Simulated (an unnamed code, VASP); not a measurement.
**Cs (linear Cs chain) in two plane-wave programs**

One calculation is typed for both programs; each brings its own data sets. How far apart do they land? The structure shown is the end of the unnamed-code relaxation below.

Main program and level: unnamed code; plane waves, with VASP 6.6.1 beside it; RPBE.

### Step 1. The starting structure

The cell holds 1 atom: 1 Cs. Its edges and angles: a = 12.000 Å, b = 12.000 Å, c = 5.149 Å, α = 90.0°, β = 90.0°, γ = 90.0°. Vacuum lies along a and b. The structure's axis is c.

### Step 2. The unnamed code: relaxation, RPBE

The unnamed code runs on its default PAW (the set named soft_2) files.

This run makes the geometry at which the two programs are then compared.

The input, input.yaml:

```yaml
crystal:
  lattice:
    - [12.0, 0.0, 0.0]
    - [0.0, 12.0, 0.0]
    - [0.0, 0.0, 4.5384]
  atoms:
    - { symbol: Cs, position: [0.5, 0.5, 0.0], spin: 0.5 }
magnetization:
  spin_polarized: true
kpoints:
  mp_grid: { grid: [1, 1, 18] }
scf:
  occupations: { method: fermi_dirac, width: 0.05 }
hamiltonian:
  xc: rpbe
relax:
  cell: { fix: [a, b, alpha, beta, gamma] }
  max_steps: 60
```

The run is started by

```bash
$ dft run input.yaml --threads 4 --pin off --max-ram 16384MiB --backend cpu --events-out ev --progress --plain --runs-dir out
```

Numbers of over 12 decimals in the logs are rounded to 6 here.

Log:

```text
Engine: dft, aarch64-unknown-linux-gnu
Pseudopotentials: kind: paw
Pseudopotential: Cs, paw, valence charge 9, recommended cutoff 420 eV (normal), Cs.paw
Functional definition: RPBE
  parameter kappa = 0.804
  parameter beta = 0.066725
  exchange = rpbe_x(kappa = kappa, mu = beta*pi^2/3)
  correlation = pbe_c(beta = beta)
Crystal: 1 atoms, lattice volume = 653.530 Å³
Basis set: ecut = 420 eV, 12847 PW (Γ), exchange–correlation on 162×162×64 points (8 copies of the dense FFT grid, shifted against one another)
Bands: 9, of which v1, the nominal top of the filled ones, is band 5 counted from 1 (4 counted from 0)
Symmetry: 16 space group operations
Space group: P4/mmm (ITA 123), of the structure as read, at distance tolerance 8.7e-5 Å
Magnetic group: BNS 123.339 (UNI 999), of the structure as read, at distance tolerance 8.7e-5 Å
k-points: 10 of 18
Non-local potential: Cs, projectors of the file, l = 0: 3, l = 1: 2, l = 2: 2, l = 3: 2
PAW form: soft (Blöchl's): semilocal exchange-correlation on the pseudo side does not see the compensation charge
PAW frozen core: Cs, regenerated for the run's functional, and the local potential with it (the file was generated under x = pbe(κ = 0.804, μ = 0.219515), c = pbe(β = 0.066725))
PAW one-centre angular grid: Cs, 194 points (default); XC on 64 Gauss nodes
Initial density: superposition of atomic densities (neutral atoms: chi_scale 0, normalization atom)
Starting moments: Σ|m| = 0.5 μB on 1 of 1 site
Initial wavefunctions: pseudopotential atomic-orbital guess
Functional: x = rpbe, c = pbe(β = 0.066725)
iter 1 solved again at ethr=2.65e-4 eV; its pass at ethr=3.10e-3 eV (dr2=2.38e-2 eV) is discarded
SCF iter   1: F=—  HF=-5680.021292 eV  |F-HF|=—  |Δ(HF+E_count)|=         —  Δρ=2.80e-3 (↑2.80e-3 ↓2.14e-3)  dr2=3.32e-2  dr2_m=3.48e-2  M=0.020 μB ∫|m|=0.025 μB  β_m=0.30  ethr=2.65e-4  ⟨swp⟩=1.0  Hψ=2085  notcnv=0
eigensolver tolerance schedule calibrated: the retry pair's looser diagonalisation under-reported the residual by θ = 0.28 (0.26/decade); ethr = c·dr2/N_el runs at the constant in force after the calibration composes with the one it found (an armed cap, an earlier calibration), c = 1.4e-2
preconditioner: auto → Resta (q_TF=auto, 1.336 Å⁻¹)  ε∞=1.7  [insulator: Δε(μ)=0.198 eV  Ē_g=1.785 eV  σ=0.050 eV  W_gap=0.76  n_scr=20 (ndim 8)  ℏωp=1.5 eV  f_vac=0.626  D(μ)=0.62/eV (n_scr^D=0)  ε∞_Penn≈1.7  vacuum switching on, ρ_ref=2.3e-4 e/Å³]
spin=Collinear: Resta preconditioning applied to the charge; magnetization (m = ρ↑ − ρ↓) channel mixes plain (no charge-response kernel on spin).
SCF iter   2: F=—  HF=-5680.048812 eV  |F-HF|=—  |Δ(HF+E_count)|=   2.75e-2  Δρ=1.94e-3 (↑1.94e-3 ↓1.56e-3)  dr2=1.72e-2  dr2_m=1.75e-2  M=0.014 μB ∫|m|=0.019 μB  β_m=0.30  ethr=5.29e-5  ⟨swp⟩=3.6  Hψ=390  notcnv=0
SCF iter   3: F=—  HF=-5680.067029 eV  |F-HF|=—  |Δ(HF+E_count)|=   1.82e-2  Δρ=1.32e-3 (↑1.13e-3 ↓1.32e-3)  dr2=1.91e-3  dr2_m=8.78e-3  M=0.010 μB ∫|m|=0.014 μB  β_m=0.30  ethr=2.74e-5  ⟨swp⟩=3.1  Hψ=435  notcnv=0
SCF iter   4: F=—  HF=-5680.072058 eV  |F-HF|=—  |Δ(HF+E_count)|=   5.03e-3  Δρ=9.15e-4 (↑8.10e-4 ↓9.15e-4)  dr2=5.25e-4  dr2_m=4.42e-3  M=0.007 μB ∫|m|=0.010 μB  β_m=0.30  ethr=3.04e-6  ⟨swp⟩=2.0  Hψ=352  notcnv=0
SCF iter   5: F=—  HF=-5680.074554 eV  |F-HF|=—  |Δ(HF+E_count)|=   2.50e-3  Δρ=6.10e-4 (↑6.09e-4 ↓6.10e-4)  dr2=4.68e-5  dr2_m=2.22e-3  M=0.005 μB ∫|m|=0.008 μB  β_m=0.30  ethr=8.36e-7  ⟨swp⟩=2.5  Hψ=292  notcnv=0
SCF iter   6: F=—  HF=-5680.075669 eV  |F-HF|=—  |Δ(HF+E_count)|=   1.12e-3  Δρ=4.33e-4 (↑4.33e-4 ↓4.32e-4)  dr2=5.53e-6  dr2_m=1.12e-3  M=0.004 μB ∫|m|=0.006 μB  β_m=0.30  ethr=7.45e-8  ⟨swp⟩=2.6  Hψ=312  notcnv=0
Mixer restart at iter 6: flushing history
spin-set hold released at iteration 6 (site moments contracting): the magnetisation degrees of freedom join the quasi-Newton model from the next iteration; the mixer history was flushed
SCF iter   7: F=—  HF=-5680.076222 eV  |F-HF|=—  |Δ(HF+E_count)|=   5.52e-4  Δρ=3.08e-4 (↑3.08e-4 ↓3.07e-4)  dr2=3.11e-6  dr2_m=5.65e-4  M=0.003 μB ∫|m|=0.005 μB  β_m=0.65  ethr=8.81e-9  ⟨swp⟩=3.2  Hψ=335  notcnv=0
SCF iter   8: F=—  HF=-5680.076787 eV  |F-HF|=—  |Δ(HF+E_count)|=   5.65e-4  Δρ=4.56e-6 (↑4.56e-6 ↓4.13e-6)  dr2=4.96e-8  dr2_m=1.09e-7  M=0.000 μB ∫|m|=0.001 μB  β_m=0.82  ethr=4.95e-9  ⟨swp⟩=3.2  Hψ=359  notcnv=0
SCF iter   9: F=—  HF=-5680.076906 eV  |F-HF|=—  |Δ(HF+E_count)|=   1.19e-4  Δρ=2.45e-6 (↑2.45e-6 ↓1.70e-6)  dr2=4.83e-8  dr2_m=2.50e-8  M=0.000 μB ∫|m|=0.001 μB  β_m=0.91  ethr=7.89e-11  ⟨swp⟩=5.2  Hψ=555  notcnv=0
SCF iter  10: F=—  HF=-5680.076907 eV  |F-HF|=—  |Δ(HF+E_count)|=   4.37e-7  Δρ=1.21e-6 (↑1.14e-6 ↓1.21e-6)  dr2=1.67e-9  dr2_m=8.13e-9  M=0.000 μB ∫|m|=0.001 μB  β_m=0.96  ethr=7.68e-11  ⟨swp⟩=4.5  Hψ=509  notcnv=0
[...]
SCF 5 converged in 9 iterations: F = -5680.129686 eV  dr2 = 2.30e-12
relax step   5: F+E_penalty+E_count = -5680.12968571 eV  Δ(F+E_penalty+E_count) = -2.216e-3 eV  max|allowed force component| = 0.000e0 eV/Å  Δτ_max = 0.0000 Å  P = -0.010 GPa  Ω = 737.486 Å³  energy of the carried Pulay correction = -2.625e-5 eV  fix = [a, b, alpha, beta, gamma]  reactions: a -0.018, b -0.018 GPa  (9 SCF iters, accepted)
[...]
relax step   6: F+E_penalty+E_count = -5680.12978489 eV  Δ(F+E_penalty+E_count) = -9.918e-5 eV  max|allowed force component| = 0.000e0 eV/Å  Δτ_max = 0.0000 Å  P = -0.012 GPa  Ω = 741.517 Å³  energy of the carried Pulay correction = -2.747e-5 eV  fix = [a, b, alpha, beta, gamma]  reactions: a -0.018, b -0.018 GPa  (6 SCF iters, accepted)
[...]
relax step   7: F+E_penalty+E_count = -5680.13002890 eV  Δ(F+E_penalty+E_count) = -2.440e-4 eV  max|allowed force component| = 0.000e0 eV/Å  Δτ_max = 0.0000 Å  P = -0.011 GPa  Ω = 741.517 Å³  fix = [a, b, alpha, beta, gamma]  reactions: a -0.018, b -0.018 GPa  stress off target by 2.22e-3 GPa on what of the cell is left free  SCF on the basis re-selected at this cell (its energy is not comparable with the rows above)  (9 SCF iters)
basis re-selected at this cell: Δ(F+E_penalty+E_count) = -2.440e-4 eV, ΔP = +0.001 GPa vs the last step (what re-selecting the basis moved, of the pressure what is left beyond the Pulay correction that the steps carried, after the strain that the cell walked since its last selection, with what the two solves' SCF thresholds leave and, on support functions, any second-order correction that the steps lacked; it is no measure of the basis error at this ecutwfc). The dense FFT grid was sized anew with the basis: this SCF ran on 81×81×36 points, the steps before it on 81×81×32, so part of this shift can come from that change (see relax.cell in the input reference). [rest of the remark cut]
SCF converged after 9 iterations
Magnetization: -0.0000 μB (4.5000 up, 4.5000 down)
Absolute magnetization: 0.0000 μB (∫|ρ↑−ρ↓|, with the PAW one-centre terms)
Spin contamination: 0.0000 ħ² per cell (⟨S²⟩ above its minimum at these occupations)
Per-site moments (μB) at R_I (Å): [(-5.808391870821632e-9, 2.124136)]
Free energy (F): -5680.130029 eV
Harris-Foulkes:  -5680.130029 eV  (|F-HF|=7.18e-10)
Internal energy: -5680.121978 eV  (E = F + TS)
E sigma→0 (E₀):  -5680.126004 eV
Entropy (-TS):   -0.008051 eV (-8.051 meV/atom)
Fermi energy:    -1.339351 eV
--- Per-component energies (eV) ---
  E_band       = -128.136606
  E_kinetic    = 140.261013
  E_local      = -785.775573  (includes V_loc(G=0)·N_el)
  E_nonlocal   = 29.732208
  E_hartree    = 315.851988
  E_xc         = -172.945515
  E_vxc        = -123.824789  (∫ρ·V_xc dr)
  E_paw        = -5075.720451  (= ΣΔE_a)
  E_vpaw       = -20.233435  (= ΣTr[D̂ρ^β])
  E_aug_tail   = -0.000001  (compensation charges beyond the density's cutoff)
  E_ewald      = -131.472948
  E_core_change = -0.052699  (= ΣΔE_core)
  E_smearing   = -0.008051  (= −TS)
  E_closure    = 0.000000  (closes the sum)
  Σ components = -5680.130029   (vs F -5680.130029, Δ=0.00e0)
--- Forces (eV/Å), atoms counted from 1 ---
  atom   1  Cs     0.00000000     0.00000000     0.00000000
  max |Σ_I F_I| component: 9.47e-30 eV/Å
--- Stress (GPa, compression-positive) ---
       -0.017859       0.000000       0.000000
        0.000000      -0.017859       0.000000
        0.000000       0.000000       0.002217
  P = ⅓ Tr σ = -0.0112 GPa (-0.112 kbar)
--- Relaxed structure (6 steps of the walk, 6 accepted, 1 SCFs on fresh bases) ---
  F+E_penalty+E_count = -5680.13002890 eV   max|allowed force component| = 0.000e0 eV/Å   (the final SCF, on the basis selected at the relaxed cell)
  cell:  # Å, volume = 741.5165 Å³
    - [12.0, 0.0, 0.0]
    - [0.0, 12.0, 0.0]
    - [0.0, 0.0, 5.149420]
  atoms:
    - { symbol: Cs, position: [0.5, 0.5, 0.0] }
```

Wall time 25 s (4 threads of Arm Neoverse V1, shared host); peak memory 0.88 GiB.

### Step 3. VASP: single point, RPBE

The same cell, functional, mesh and smearing now go to VASP, with its own data sets.

Lines of VASP's logs that name or quote its potential files are left out.

The input, INCAR:

```
SYSTEM = Cs
PREC = Accurate
ENCUT = 500
EDIFF = 1E-06
NELM = 200
ISMEAR = -1
SIGMA = 0.05
LREAL = .FALSE.
ALGO = Normal
GGA = RP
NBANDS = 11
ISPIN = 2
MAGMOM = -0
LORBIT = 11
LWAVE = .FALSE.
LCHARG = .FALSE.
ISIF = 2
LASPH = .TRUE.
GGA_COMPAT = .FALSE.
```

The input, POSCAR:

```
Cs
1.0
   12.0000000000      0.0000000000      0.0000000000
    0.0000000000     12.0000000000      0.0000000000
    0.0000000000      0.0000000000      5.1494201940
Cs
1
Direct
    0.5000000000      0.5000000000      0.0000000000
```

The input, KPOINTS:

```
Automatic mesh
0
Gamma
1 1 18
0 0 0
```

Potentials, in the order of the species: Cs_sv (PBE family, release 64).

The run is started by

```bash
$ mpirun -np 1 vasp_std
```

Log:

```text
[banner, memory and clock lines left out]
running    1 mpi-ranks, on    1 nodes
 distrk:  each k-point on    1 cores,    1 groups
 distr:  one band on    1 cores,    1 groups

 POSCAR found type information on POSCAR Cs
 POSCAR found :  1 types and       1 ions
|                                                                             |
|               ----> ADVICE to this user running VASP <----                  |
|                                                                             |
|     You enforced a specific xc type in the INCAR file but a different       |
|     [... a line on the potential file left out ...]
|     I HOPE YOU KNOW WHAT YOU ARE DOING!                                     |
|                                                                             |

 LDA part: xc-table for (Slater+PW92), standard interpolation
 POSCAR, INCAR and KPOINTS ok, starting setup
 FFT: planning ... GRIDC
 FFT: planning ... GRID_SOFT
 FFT: planning ... GRID
 WAVECAR not read
 entering main loop
       N       E                     dE             d eps       ncg     rms          rms(c)
DAV:   1     0.672742275256E+02    0.67274E+02   -0.20642E+03   520   0.401E+02
DAV:   2     0.933248318895E+01   -0.57942E+02   -0.57019E+02   660   0.801E+01
DAV:   3    -0.141683614320E+00   -0.94742E+01   -0.94639E+01   551   0.418E+01
DAV:   4    -0.427791561576E+00   -0.28611E+00   -0.28603E+00   591   0.834E+00
DAV:   5    -0.430174025813E+00   -0.23825E-02   -0.23824E-02   706   0.692E-01    0.280E-01
DAV:   6    -0.435547192285E+00   -0.53732E-02   -0.32462E-03   524   0.250E-01    0.213E-01
DAV:   7    -0.443132298019E+00   -0.75851E-02   -0.20941E-02   494   0.678E-01    0.638E-02
DAV:   8    -0.443963918217E+00   -0.83162E-03   -0.15458E-03   512   0.179E-01    0.380E-02
DAV:   9    -0.444137457533E+00   -0.17354E-03   -0.65251E-04   521   0.887E-02    0.219E-02
DAV:  10    -0.444044543160E+00    0.92914E-04   -0.15052E-03   493   0.989E-02    0.123E-02
DAV:  11    -0.444053040557E+00   -0.84974E-05   -0.21501E-04   440   0.720E-02    0.909E-03
DAV:  12    -0.444064192097E+00   -0.11152E-04   -0.40637E-04   440   0.851E-02    0.499E-03
DAV:  13    -0.444024549711E+00    0.39642E-04   -0.55716E-04   440   0.105E-01    0.257E-03
DAV:  14    -0.444238811325E+00   -0.21426E-03   -0.13709E-03   440   0.162E-01    0.209E-03
DAV:  15    -0.444297736771E+00   -0.58925E-04   -0.31659E-03   440   0.246E-01    0.122E-03
DAV:  16    -0.444015831945E+00    0.28190E-03   -0.18089E-03   440   0.182E-01    0.726E-04
DAV:  17    -0.444032274582E+00   -0.16443E-04   -0.70935E-04   440   0.108E-01    0.504E-04
DAV:  18    -0.443979581925E+00    0.52693E-04   -0.49502E-04   440   0.887E-02    0.309E-04
DAV:  19    -0.443965747855E+00    0.13834E-04   -0.14674E-04   440   0.492E-02    0.230E-04
DAV:  20    -0.443973895988E+00   -0.81481E-05   -0.12053E-04   440   0.459E-02    0.167E-04
DAV:  21    -0.443966930242E+00    0.69657E-05   -0.13536E-04   440   0.496E-02    0.104E-04
DAV:  22    -0.443960688989E+00    0.62413E-05   -0.40075E-05   440   0.272E-02    0.733E-05
DAV:  23    -0.443960600365E+00    0.88625E-07   -0.82012E-06   440   0.127E-02
   1 F= -.44396060E+00 E0= -.43993498E+00  d E =-.805124E-02  mag=    -0.0000
```

OUTCAR, selected parts (step 3):

```text
ion  position               nearest neighbor table
   1  0.500  0.500  0.000-

  LATTYP: Found a simple tetragonal cell.
 ALAT       =    12.0000000000
 C/A-ratio  =     0.4291183495

 Subroutine GETGRP returns: Found 16 space group operations
 (whereof 16 operations were pure point group operations)

The static configuration has the point symmetry D_4h.

 Found     10 irreducible k-points:

   k-points           NKPTS =     10   k-points in BZ     NKDIM =     10   number of bands    NBANDS=     11

   dimension x,y,z NGX =    90 NGY =   90 NGZ =   40
   dimension x,y,z NGXF=   180 NGYF=  180 NGZF=   80

   ENCUT  =  500.0 eV  36.75 Ry    6.06 a.u.  21.88 21.88  9.39*2*pi/ulx,y,z

   NELECT =       9.0000    total number of electrons

 k-points in reciprocal lattice and weights: Automatic mesh
   0.00000000  0.00000000  0.00000000       0.056
   0.00000000  0.00000000  0.05555556       0.111
   0.00000000  0.00000000  0.11111111       0.111
   0.00000000  0.00000000  0.16666667       0.111
   0.00000000  0.00000000  0.22222222       0.111
   0.00000000  0.00000000  0.27777778       0.111
   0.00000000  0.00000000  0.33333333       0.111
   0.00000000  0.00000000  0.38888889       0.111
   0.00000000  0.00000000  0.44444444       0.111
   0.00000000  0.00000000  0.50000000       0.056

 average (electrostatic) potential at core
       1 -55.8424

 E-fermi :  -1.6152

 spin component 1
 k-point     1 :       0.0000    0.0000    0.0000
  band No.  band energies     occupation
      1     -25.9807      1.00000
      2     -12.8190      1.00000
      3     -12.8190      1.00000
      4     -12.6808      1.00000
      5      -2.1300      0.99997
      6      -0.4261      0.00000
      7      -0.4261      0.00000
      8      -0.3698      0.00000
      9      -0.1517      0.00000
     10       0.1026      0.00000
    ...

 k-point     2 :       0.0000    0.0000    0.0556
  band No.  band energies     occupation
      1     -25.9806      1.00000
      2     -12.8186      1.00000
      3     -12.8186      1.00000
      4     -12.6844      1.00000
      5      -2.1030      0.99994
      6      -0.4200      0.00000
      7      -0.4200      0.00000
      8      -0.3465      0.00000
      9      -0.1362      0.00000
     10       0.1165      0.00000
    ...

 k-point     3 :       0.0000    0.0000    0.1111
  band No.  band energies     occupation
      1     -25.9802      1.00000
      2     -12.8175      1.00000
      3     -12.8175      1.00000
      4     -12.6950      1.00000
      5      -2.0231      0.99971
      6      -0.4031      0.00000
      7      -0.4031      0.00000
      8      -0.2774      0.00000
      9      -0.0898      0.00000
     10       0.1580      0.00000
    ...

 k-point     4 :       0.0000    0.0000    0.1667
  band No.  band energies     occupation
      1     -25.9796      1.00000
      2     -12.8159      1.00000
      3     -12.8159      1.00000
      4     -12.7112      1.00000
      5      -1.8941      0.99623
      6      -0.3792      0.00000
      7      -0.3792      0.00000
      8      -0.1651      0.00000
      9      -0.0133      0.00000
     10       0.2257      0.00000
    ...

 k-point     5 :       0.0000    0.0000    0.2222
  band No.  band energies     occupation
      1     -25.9789      1.00000
      2     -12.8139      1.00000
      3     -12.8139      1.00000
      4     -12.7308      1.00000
      5      -1.7212      0.89267
      6      -0.3546      0.00000
      7      -0.3546      0.00000
      8      -0.0176      0.00000
      9       0.0915      0.00000
     10       0.3171      0.00000
    ...

 k-point     6 :       0.0000    0.0000    0.2778
  band No.  band energies     occupation
      1     -25.9781      1.00000
      2     -12.8118      1.00000
      3     -12.8118      1.00000
      4     -12.7515      1.00000
      5      -1.5109      0.11045
      6      -0.3362      0.00000
      7      -0.3362      0.00000
      8       0.1401      0.00000
      9       0.2216      0.00000
    ...

  Total       -0.0874511     -0.0874511      0.0041578     -0.0000000     -0.0000000      0.0000000
  in kB       -0.1889536     -0.1889536      0.0089837     -0.0000000     -0.0000000      0.0000000
  external PRESSURE =      -0.1229745 kB  Pullay stress =       0.0000000 kB

  energy-cutoff  :      500.00
  volume of cell :      741.52
      direct lattice vectors                 reciprocal lattice vectors
    12.000000000  0.000000000  0.000000000     0.083333333  0.000000000  0.000000000
     0.000000000 12.000000000  0.000000000     0.000000000  0.083333333  0.000000000
     0.000000000  0.000000000  5.149420194     0.000000000  0.000000000  0.194196621

 POSITION                                       TOTAL-FORCE (eV/Angst)
 -----------------------------------------------------------------------------------
      6.00000      6.00000      0.00000         0.000000      0.000000      0.000000
 -----------------------------------------------------------------------------------
    total drift:                                0.000000     -0.000000     -0.000000

  FREE ENERGIE OF THE ION-ELECTRON SYSTEM (eV)
  ---------------------------------------------------
  free  energy   TOTEN  =        -0.4439606004 eV

  energy  without entropy=       -0.4359093568  energy(sigma->0) =       -0.43993498

 total charge
# of ion       s       p       d       tot
------------------------------------------
    1        1.859   4.693   0.004   6.557

 magnetization (x)
# of ion       s       p       d       tot
------------------------------------------
    1        0.000   0.000  -0.000  -0.000

[... 6 further parts left out ...]
```

This run allows spin, but its moments start at zero, where symmetry between the spins tends to hold them. Its electron count is odd, so without a moment it is a metal by construction.

### Step 4. Differences

Known differences besides the potentials themselves: the cutoff is 420 eV in the unnamed code and 500 eV in VASP; the unnamed code makes its cores anew for this functional, VASP keeps those of its PBE data sets; the unnamed code's pressure holds a Pulay correction, VASP's none. Total energies have different zeros and are not compared.

Both answers:

```
      quantity  unnamed  VASP  difference
pressure (GPa)   -0.01  -0.01        0.00
```

### Step 5. What came out

- difference in pressure (single point, RPBE): 0.0011 GPa

What this shows: The difference in pressure is 0.0011 GPa (single point, RPBE), within the 1 GPa picked in this series as the mark of a large difference. How closely two codes agree says nothing of how well the functional describes the real material.

[Lines on the potential files, build, host, timing and source positions are cut from VASP's logs without a mark.]

[Logs are printed without paths, hosts, clocks, repeated set-up lines and the standing remarks that a program may print on its own settings, such as how far it seeks lower states.]

[Hosts, paths, dates, database ids (printed as entryN), source tags and the programs' standing remarks are cut or masked in the printed files.]

[VASP runs that did not converge can be left out without a line of their own.]
